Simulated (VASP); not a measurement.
Given:

```
CELL_PARAMETERS angstrom
      3.90668     0.00000     0.00000
     -1.95334     3.38328     0.00000
      0.00000     0.00000    24.42117
ATOMIC_POSITIONS crystal
  Ca 0.33333 0.66667 0.36938
  Ca 0.00000 0.00000 0.50000
  Ca 0.66667 0.33333 0.63062
```

Level of theory: PBE GGA, VASP's PBE PAW potentials (set 64) (plane waves; VASP 6.6.1). Numerical set-up: PREC = Normal, EDIFF = 1E-5, 400 eV cut-off, 8×8×1 Γ-centred mesh, first-order Methfessel-Paxton smearing of 0.10 eV, potentials Ca_sv.

### Question
The ions are relaxed. Predict the relaxed structure.

### Answer

```
CELL_PARAMETERS angstrom
      3.90668     0.00000     0.00000
     -1.95334     3.38328     0.00000
      0.00000     0.00000    24.42117
ATOMIC_POSITIONS crystal
  Ca 0.33333 0.66667 0.37331
  Ca 0.00000 0.00000 0.50000
  Ca 0.66667 0.33333 0.62669
```

### Question
How much energy does the relaxation gain?

### Answer
The energy (σ→0) changes by -3.3 meV/atom, in 5 ionic steps.

```
step  E(σ→0) (eV)  max force (eV/Å)  pressure (GPa)  volume (Å³)
----  -----------  ----------------  --------------  -----------
1         -5.0305             0.090           -0.10       322.78
2         -5.0313             0.086           -0.09       322.78
3         -5.0335             0.077           -0.08       322.78
4         -5.0370             0.054           -0.04       322.78
5         -5.0403             0.003            0.04       322.78
```

The cell is a thin slab with vacuum, built from Ca (fcc): (111) face.
